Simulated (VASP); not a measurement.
# WC (Qusongite): the relaxed cell at several levels of theory

How much does the relaxed cell of WC (Qusongite) depend on the functional? The starting structure is a measured crystal structure from the Crystallography Open Database.

Method: Kohn-Sham DFT with plane waves and PAW; PBEsol, LDA, PBE, PBEsol + D3(BJ), r2SCAN, PBEsol+U (W d 6.2 eV), LDA+U (W d 6.2 eV) and r2SCAN + rVV10, in VASP 6.6.1.

## (1) Set-up

It takes space group P-6m2 (No. 187, hexagonal). The conventional cell has a = 2.907 Å, b = 2.907 Å, c = 2.837 Å, α = 90.00°, β = 90.00°, γ = 120.00°. Nearest to W lie 6 C at 2.20 Å. C has 6 W at 2.20 Å nearest. Farther neighbours are not listed.

As a file:

```cif
data_structure
_symmetry_space_group_name_H-M 'P 1'
_symmetry_Int_Tables_number 1
_cell_length_a 2.9065
_cell_length_b 2.9065
_cell_length_c 2.8366
_cell_angle_alpha 90.000
_cell_angle_beta 90.000
_cell_angle_gamma 120.000
_cell_volume 20.75
loop_
_atom_site_label
_atom_site_type_symbol
_atom_site_fract_x
_atom_site_fract_y
_atom_site_fract_z
_atom_site_occupancy
W1 W 0.00000 0.00000 0.00000 1
C2 C 0.66667 0.33333 0.50000 1
```

## (2) Relaxation with PBEsol

PBEsol restores the gradient expansion of exchange and is tuned for the cells of solids.

Input file INCAR:

```
SYSTEM = WC
PREC = Accurate
ENCUT = 520
EDIFF = 1E-06
NELM = 100
ISMEAR = 0
SIGMA = 0.03
LREAL = .FALSE.
ALGO = Normal
GGA = PS
LORBIT = 11
LWAVE = .FALSE.
LCHARG = .FALSE.
KPAR = 2
IBRION = 2
NSW = 50
ISIF = 3
EDIFFG = -0.01
```

Input file POSCAR:

```
WC
1.0
    2.9065000000      0.0000000000      0.0000000000
   -1.4532500000      2.5171028361      0.0000000000
    0.0000000000      0.0000000000      2.8366000000
W C
1 1
Direct
    0.0000000000      0.0000000000      0.0000000000
    0.6666666667      0.3333333333      0.5000000000
```

Input file KPOINTS:

```
Automatic mesh
0
Gamma
8 8 8
0 0 0
```

Potentials, in the order of the species: W and C (PBE family, release 64).

Command:

```
$ mpirun -np 2 vasp_std
```

What it wrote:

```text
[banner, memory and clock lines left out]
running    2 mpi-ranks, on    1 nodes
 distrk:  each k-point on    1 cores,    2 groups
 distr:  one band on    1 cores,    1 groups

 POSCAR found type information on POSCAR W C
 POSCAR found :  2 types and       2 ions
|                                                                             |
|               ----> ADVICE to this user running VASP <----                  |
|                                                                             |
|     You enforced a specific xc type in the INCAR file but a different       |
|     [... a line on the potential file left out ...]
|     I HOPE YOU KNOW WHAT YOU ARE DOING!                                     |
|                                                                             |

 LDA part: xc-table for (Slater+PW92), standard interpolation
 POSCAR, INCAR and KPOINTS ok, starting setup
 FFT: planning ... GRIDC
 FFT: planning ... GRID_SOFT
 FFT: planning ... GRID
 WAVECAR not read
 entering main loop
       N       E                     dE             d eps       ncg     rms          rms(c)
DAV:   1     0.241617897886E+02    0.24162E+02   -0.51583E+03   908   0.100E+03
DAV:   2    -0.250657012040E+02   -0.49227E+02   -0.48119E+02  1163   0.228E+02
DAV:   3    -0.269271350938E+02   -0.18614E+01   -0.18407E+01  1154   0.352E+01
DAV:   4    -0.269564164451E+02   -0.29281E-01   -0.29130E-01  1259   0.379E+00
DAV:   5    -0.269566471847E+02   -0.23074E-03   -0.23066E-03  1118   0.242E-01    0.345E+01
DAV:   6    -0.241330532465E+02    0.28236E+01   -0.15923E+01  1026   0.265E+01    0.119E+01
DAV:   7    -0.240288709983E+02    0.10418E+00   -0.61140E-01   950   0.703E+00    0.831E+00
DAV:   8    -0.239877724697E+02    0.41099E-01   -0.11183E-01  1011   0.285E+00    0.143E+00
DAV:   9    -0.239845445989E+02    0.32279E-02   -0.11718E-02   952   0.755E-01    0.255E-01
DAV:  10    -0.239843895732E+02    0.15503E-03   -0.82531E-04  1093   0.276E-01    0.195E-01
DAV:  11    -0.239843723669E+02    0.17206E-04   -0.65210E-05  1011   0.670E-02    0.160E-02
DAV:  12    -0.239843708204E+02    0.15464E-05   -0.24580E-06   821   0.122E-02    0.106E-02
DAV:  13    -0.239843707163E+02    0.10411E-06   -0.70070E-07   475   0.807E-03
   1 F= -.23984371E+02 E0= -.23984159E+02  d E =-.239844E+02
[...]
2 F= -.23960230E+02 E0= -.23960153E+02  d E =0.241410E-01
[...]
3 F= -.23987431E+02 E0= -.23987313E+02  d E =-.306021E-02
[...]
4 F= -.23987432E+02 E0= -.23987315E+02  d E =-.306109E-02
[...]
5 F= -.23987434E+02 E0= -.23987331E+02  d E =-.177177E-05
 trial-energy change:   -0.000002  1 .order   -0.000002   -0.000067    0.000063
 step:   0.4367(harm=  0.4367)  dis= 0.00000  next Energy=   -23.987449 (dE=-0.171E-04)
 bond charge predicted
       N       E                     dE             d eps       ncg     rms          rms(c)
DAV:   1    -0.239874554736E+02   -0.21606E-04   -0.68325E-04   908   0.229E-01    0.139E-02
DAV:   2    -0.239874507495E+02    0.47241E-05   -0.11577E-05  1062   0.329E-02    0.109E-02
DAV:   3    -0.239874491624E+02    0.15872E-05   -0.37462E-06   940   0.133E-02    0.152E-03
DAV:   4    -0.239874491447E+02    0.17623E-07   -0.21919E-07   458   0.372E-03
   6 F= -.23987449E+02 E0= -.23987340E+02  d E =-.173336E-04
 curvature:  -0.22 expect dE=-0.214E-06 dE for cont linesearch -0.145E-08
 trial: gam=-0.00651 g(F)=  0.272E-48 g(S)=  0.976E-06 ort = 0.722E-06 (trialstep = 0.769E+00)
 search vector abs. value=  0.970E-06
 reached required accuracy - stopping structural energy minimisation
```

Run time: 6.6 s. Hardware: 2 MPI ranks of Intel Xeon 6975P-C (Granite Rapids), shared host; peak memory 0.28 GiB; 12 s of CPU time.

The logs omit lines about the potential files and the build; timing stands in the text.

From OUTCAR (step 2):

```text
ion  position               nearest neighbor table
   1  0.000  0.000  0.000-   2 2.20   2 2.20   2 2.20   2 2.20   2 2.20   2 2.20
   2  0.667  0.333  0.500-   1 2.20   1 2.20   1 2.20   1 2.20   1 2.20   1 2.20

  LATTYP: Found a hexagonal cell.
 ALAT       =     2.9065000000
 C/A-ratio  =     0.9759504559

 Subroutine GETGRP returns: Found 12 space group operations
 (whereof 12 operations were pure point group operations)

The static configuration has the point symmetry D_3h.

 Found     50 irreducible k-points:

   k-points           NKPTS =     50   k-points in BZ     NKDIM =     50   number of bands    NBANDS=      9

   dimension x,y,z NGX =    24 NGY =   24 NGZ =   24
   dimension x,y,z NGXF=    48 NGYF=   48 NGZF=   48

   ENCUT  =  520.0 eV  38.22 Ry    6.18 a.u.   5.40  5.40  5.27*2*pi/ulx,y,z

   NELECT =      10.0000    total number of electrons

 k-points in reciprocal lattice and weights: Automatic mesh
   0.00000000  0.00000000  0.00000000       0.002
   0.12500000  0.00000000  0.00000000       0.012
   0.25000000  0.00000000  0.00000000       0.012
   0.37500000  0.00000000  0.00000000       0.012
   0.50000000  0.00000000  0.00000000       0.006
   0.12500000  0.12500000  0.00000000       0.012
   0.25000000  0.12500000  0.00000000       0.023
   0.37500000  0.12500000  0.00000000       0.023
   0.25000000  0.25000000  0.00000000       0.012
[...]
0.25000000  0.25000000  0.50000000       0.012
   0.37500000  0.25000000  0.50000000       0.012

 average (electrostatic) potential at core
       1 -36.8925       2 -46.2092

 E-fermi :   8.2799

 k-point     1 :       0.0000    0.0000    0.0000
  band No.  band energies     occupation
      1      -6.2201      2.00000
      2       3.9062      2.00000
      3       4.9009      2.00000
      4       4.9009      2.00000
      5       8.4674      0.00000
      6      11.5345      0.00000
      7      11.5345      0.00000
      8      14.0378      0.00000
      9      14.0378      0.00000

 k-point     2 :       0.1250    0.0000    0.0000
  band No.  band energies     occupation
      1      -5.8291      2.00000
      2       3.8433      2.00000
      3       4.5773      2.00000
      4       5.2841      2.00000
      5       7.4318      2.00000
      6      11.3913      0.00000
      7      12.6914      0.00000
      8      13.2740      0.00000
      9      13.7642      0.00000

 k-point     3 :       0.2500    0.0000    0.0000
  band No.  band energies     occupation
      1      -4.7926      2.00000
      2       2.6988      2.00000
      3       4.9907      2.00000
      4       5.9901      2.00000
      5       6.2765      2.00000
      6      11.0635      0.00000
      7      12.0905      0.00000
      8      13.2400      0.00000
      9      14.2717      0.00000

  Total        0.0032603      0.0032603      0.0043833      0.0000000      0.0000000      0.0000000
  in kB        0.2542398      0.2542398      0.3418144      0.0000000      0.0000000      0.0000000
  external PRESSURE =       0.2834313 kB  Pullay stress =       0.0000000 kB

  energy-cutoff  :      520.00
  volume of cell :       20.55
      direct lattice vectors                 reciprocal lattice vectors
     2.899570740  0.000000000  0.000000000     0.344878635  0.199115773 -0.000000000
    -1.449785370  2.511101921  0.000000000    -0.000000000  0.398231546  0.000000000
     0.000000000 -0.000000000  2.821807496    -0.000000000 -0.000000000  0.354382785

 POSITION                                       TOTAL-FORCE (eV/Angst)
 -----------------------------------------------------------------------------------
      0.00000     -0.00000      0.00000         0.000000      0.000000      0.000000
      1.44979      0.83703      1.41090        -0.000000     -0.000000     -0.000000
 -----------------------------------------------------------------------------------
    total drift:                               -0.000000      0.000000      0.000000

  FREE ENERGIE OF THE ION-ELECTRON SYSTEM (eV)
  ---------------------------------------------------
  free  energy   TOTEN  =       -23.9874491447 eV

  energy  without entropy=      -23.9872308876  energy(sigma->0) =      -23.98734002

 reached required accuracy - stopping structural energy minimisation

 total charge
# of ion       s       p       d       tot
------------------------------------------
    1        0.629   0.890   4.425   5.944
    2        0.850   1.565   0.000   2.415
--------------------------------------------------
tot          1.479   2.455   4.425   8.360

[... 3 further parts left out ...]
```

CONTCAR:

```
WC
   1.00000000000000
     2.8995707397532295    0.0000000000000000    0.0000000000000000
    -1.4497853698766148    2.5111019206968592    0.0000000000000000
     0.0000000000000000   -0.0000000000000000    2.8218074960657078
  W               C
     1     1
Direct
     0.0000000000000000    0.0000000000000000    0.0000000000000000
     0.6666666667000030    0.3333333332999970    0.5000000000000000
```

The run shows no gap at this level; if that holds and bands cross the Fermi level widely, this k-mesh is coarse for it. The PAW data sets were made with PBE, which is usual practice but a small mismatch for other functionals. The data set W keeps the semicore shell frozen, which is cheaper and a little less accurate. The run keeps the 12 symmetry operations of its start, so it cannot find a distortion of lower symmetry.

With PBEsol the relaxed cell holds 10.273 Å³ an atom, -1.00 % against the measured cell, with a = 2.900 Å and c = 2.822 Å.

## (3) Relaxation with LDA

LDA, the lowest rung, knows the local density alone.

Changes to INCAR since step 2:

```diff
@@ -9,3 +9,3 @@
 ALGO = Normal
-GGA = PS
+GGA = CA
 LORBIT = 11
```

POSCAR is that of step 2.

KPOINTS is that of step 2.

PAW data sets: W and C (LDA family, release 64).

Command:

```
$ mpirun -np 2 vasp_std
```

What it wrote:

```text
[banner, memory and clock lines left out]
running    2 mpi-ranks, on    1 nodes
[...]
LDA part: xc-table for (Slater(with rela. corr.)+CA(PZ))
 , standard interpolation
 POSCAR, INCAR and KPOINTS ok, starting setup
[...]
entering main loop
       N       E                     dE             d eps       ncg     rms          rms(c)
DAV:   1     0.200451044424E+02    0.20045E+02   -0.51805E+03   908   0.997E+02
DAV:   2    -0.264461758822E+02   -0.46491E+02   -0.45490E+02  1244   0.210E+02
DAV:   3    -0.279482108713E+02   -0.15020E+01   -0.14861E+01  1089   0.317E+01
DAV:   4    -0.279685984728E+02   -0.20388E-01   -0.20266E-01  1232   0.324E+00
[...]
DAV:  10    -0.248021248495E+02    0.18637E-03   -0.76441E-04  1043   0.253E-01    0.173E-01
DAV:  11    -0.248021077106E+02    0.17139E-04   -0.62123E-05   989   0.652E-02    0.756E-03
DAV:  12    -0.248021070351E+02    0.67543E-06   -0.26737E-06   845   0.122E-02
   1 F= -.24802107E+02 E0= -.24802030E+02  d E =-.248021E+02
[... from here on, the cycles between the ionic steps are left out ...]
   2 F= -.24668180E+02 E0= -.24668103E+02  d E =0.133927E+00
   3 F= -.24816972E+02 E0= -.24816896E+02  d E =-.148653E-01
   4 F= -.24816987E+02 E0= -.24816911E+02  d E =-.148802E-01
[...]
reached required accuracy - stopping structural energy minimisation
```

Elapsed: 5 s, on 2 MPI ranks; peak memory 0.27 GiB; 8.8 s of CPU time.

Parts of OUTCAR (step 3):

```text
  Total       -0.0042128     -0.0042128     -0.0032356     -0.0000000     -0.0000000      0.0000000
  in kB       -0.3326927     -0.3326927     -0.2555265     -0.0000000     -0.0000000      0.0000000
  external PRESSURE =      -0.3069706 kB  Pullay stress =       0.0000000 kB

 POSITION                                       TOTAL-FORCE (eV/Angst)
 -----------------------------------------------------------------------------------
      0.00000      0.00000      0.00000         0.000000      0.000000      0.000000
      1.44384      0.83360      1.40467        -0.000000     -0.000000      0.000000
 -----------------------------------------------------------------------------------
    total drift:                               -0.000000      0.000000      0.000000

  FREE ENERGIE OF THE ION-ELECTRON SYSTEM (eV)
  ---------------------------------------------------
  free  energy   TOTEN  =       -24.8169872026 eV

  energy  without entropy=      -24.8168345126  energy(sigma->0) =      -24.81691086

[... 2 parts as in an earlier step ...]

[... 2 further parts left out ...]
[key lines of the parts left out:]
E-fermi :   8.5464
```

With LDA the relaxed cell holds 10.144 Å³ an atom, -2.24 % against the measured cell, with a = 2.888 Å and c = 2.809 Å. That is -1.26 % from PBEsol.

## (4) Relaxation with PBE

PBE, the usual starting point, adds the gradient of the density.

Changes to INCAR since step 3:

```diff
@@ -9,3 +9,3 @@
 ALGO = Normal
-GGA = CA
+GGA = PE
 LORBIT = 11
```

POSCAR is that of step 3.

KPOINTS is that of step 3.

The projector-augmented-wave data sets are W and C (PBE family, release 64).

Command:

```
$ mpirun -np 2 vasp_std
```

What it wrote:

```text
[banner, memory and clock lines left out]
running    2 mpi-ranks, on    1 nodes
[...]
LDA part: xc-table for (Slater+PW92), standard interpolation
 POSCAR, INCAR and KPOINTS ok, starting setup
[...]
entering main loop
       N       E                     dE             d eps       ncg     rms          rms(c)
DAV:   1     0.256356482050E+02    0.25636E+02   -0.51636E+03   908   0.100E+03
DAV:   2    -0.237650546934E+02   -0.49401E+02   -0.48312E+02  1164   0.228E+02
DAV:   3    -0.256595127913E+02   -0.18945E+01   -0.18743E+01  1169   0.355E+01
DAV:   4    -0.256893436124E+02   -0.29831E-01   -0.29671E-01  1246   0.382E+00
[...]
DAV:  11    -0.225229908539E+02    0.13631E-04   -0.56205E-05   981   0.629E-02    0.206E-02
DAV:  12    -0.225229894431E+02    0.14108E-05   -0.21283E-06   812   0.121E-02    0.152E-02
DAV:  13    -0.225229893482E+02    0.94896E-07   -0.87358E-07   485   0.895E-03
   1 F= -.22522989E+02 E0= -.22522738E+02  d E =-.225230E+02
[... from here on, the cycles between the ionic steps are left out ...]
   2 F= -.22503671E+02 E0= -.22503380E+02  d E =0.193187E-01
   3 F= -.22526374E+02 E0= -.22526100E+02  d E =-.338470E-02
   4 F= -.22526374E+02 E0= -.22526099E+02  d E =-.338451E-02
   5 F= -.22526401E+02 E0= -.22526175E+02  d E =-.266966E-04
   6 F= -.22526490E+02 E0= -.22526238E+02  d E =-.116525E-03
[...]
reached required accuracy - stopping structural energy minimisation
```

The job ended after 6.8 s (2 MPI ranks; peak memory 0.29 GiB).

OUTCAR, selected parts (step 4):

```text
  Total        0.0095820      0.0095820      0.0061749     -0.0000000      0.0000000      0.0000000
  in kB        0.7316372      0.7316372      0.4714889     -0.0000000      0.0000000      0.0000000
  external PRESSURE =       0.6449211 kB  Pullay stress =       0.0000000 kB

 POSITION                                       TOTAL-FORCE (eV/Angst)
 -----------------------------------------------------------------------------------
      0.00000      0.00000      0.00000         0.000000     -0.000000     -0.000000
      1.46040      0.84316      1.42005        -0.000000      0.000000      0.000000
 -----------------------------------------------------------------------------------
    total drift:                               -0.000000      0.000000      0.000000

  FREE ENERGIE OF THE ION-ELECTRON SYSTEM (eV)
  ---------------------------------------------------
  free  energy   TOTEN  =       -22.5264903854 eV

  energy  without entropy=      -22.5259860608  energy(sigma->0) =      -22.52623822

[... 2 parts as in an earlier step ...]

[... 2 further parts left out ...]
[key lines of the parts left out:]
E-fermi :   8.1733
```

With PBE the relaxed cell holds 10.492 Å³ an atom, +1.11 % against the measured cell, with a = 2.921 Å and c = 2.840 Å. That is +2.13 % from PBEsol.

## (5) Relaxation with PBEsol + D3(BJ)

D3 with Becke-Johnson damping keeps a finite attraction at short range.

Changes to INCAR since step 4:

```diff
@@ -9,3 +9,4 @@
 ALGO = Normal
-GGA = PE
+GGA = PS
+IVDW = 12
 LORBIT = 11
```

POSCAR is that of step 4.

KPOINTS is that of step 4.

Command:

```
$ mpirun -np 2 vasp_std
```

What it wrote:

```text
[banner, memory and clock lines left out]
running    2 mpi-ranks, on    1 nodes
[...]
[... a notice as in an earlier step ...]

 LDA part: xc-table for (Slater+PW92), standard interpolation
 POSCAR, INCAR and KPOINTS ok, starting setup
[...]
entering main loop
       N       E                     dE             d eps       ncg     rms          rms(c)
[... 13 cycles as in an earlier step ...]
   1 F= -.24882595E+02 E0= -.24882383E+02  d E =-.248826E+02
[... from here on, the cycles between the ionic steps are left out ...]
   2 F= -.24702773E+02 E0= -.24702696E+02  d E =0.179823E+00
   3 F= -.24902594E+02 E0= -.24902515E+02  d E =-.199986E-01
   4 F= -.24902621E+02 E0= -.24902543E+02  d E =-.200259E-01
   5 F= -.24902617E+02 E0= -.24902539E+02  d E =-.200213E-01
   6 F= -.24902578E+02 E0= -.24902497E+02  d E =0.381269E-04
   7 F= -.24902638E+02 E0= -.24902559E+02  d E =-.213258E-04
[...]
reached required accuracy - stopping structural energy minimisation
```

It took 7.2 s on 2 MPI ranks; peak memory 0.31 GiB; 13 s of CPU time.

OUTCAR, selected parts (step 5):

```text
 Edisp (eV)   -0.92206

 Edisp (eV)   -0.92282

  Total      -0.01485    -0.01485    -0.00204     0.00000     0.00000     0.00000
  in kB      -1.17712    -1.17712    -0.16161     0.00000     0.00000     0.00000
  external pressure =       -0.84 kB  Pullay stress =        0.00 kB

 POSITION                                       TOTAL-FORCE (eV/Angst)
 -----------------------------------------------------------------------------------
      0.00000     -0.00000     -0.00000        -0.000000     -0.000000      0.000000
      1.44116      0.83206      1.40426         0.000000      0.000000     -0.000000
 -----------------------------------------------------------------------------------
    total drift:                               -0.000000      0.000000      0.000000

  FREE ENERGIE OF THE ION-ELECTRON SYSTEM (eV)
  ---------------------------------------------------
  free  energy   TOTEN  =       -24.9026378567 eV

  energy  without entropy=      -24.9024806894  energy(sigma->0) =      -24.90255927

[... 2 parts as in an earlier step ...]

[... 2 further parts left out ...]
[key lines of the parts left out:]
E-fermi :   8.4764
```

With PBEsol + D3(BJ) the relaxed cell holds 10.103 Å³ an atom, -2.63 % against the measured cell, with a = 2.882 Å and c = 2.809 Å. That is -1.65 % from PBEsol.

[end of part 1 of 2]

[Lines on the potential files, build, host, timing and source positions are cut from VASP's logs without a mark.]

[Logs are printed without paths, hosts, clocks, repeated set-up lines and the standing remarks that a program may print on its own settings, such as how far it seeks lower states.]

[Hosts, paths, dates, database ids (printed as entryN), source tags and the programs' standing remarks are cut or masked in the printed files.]
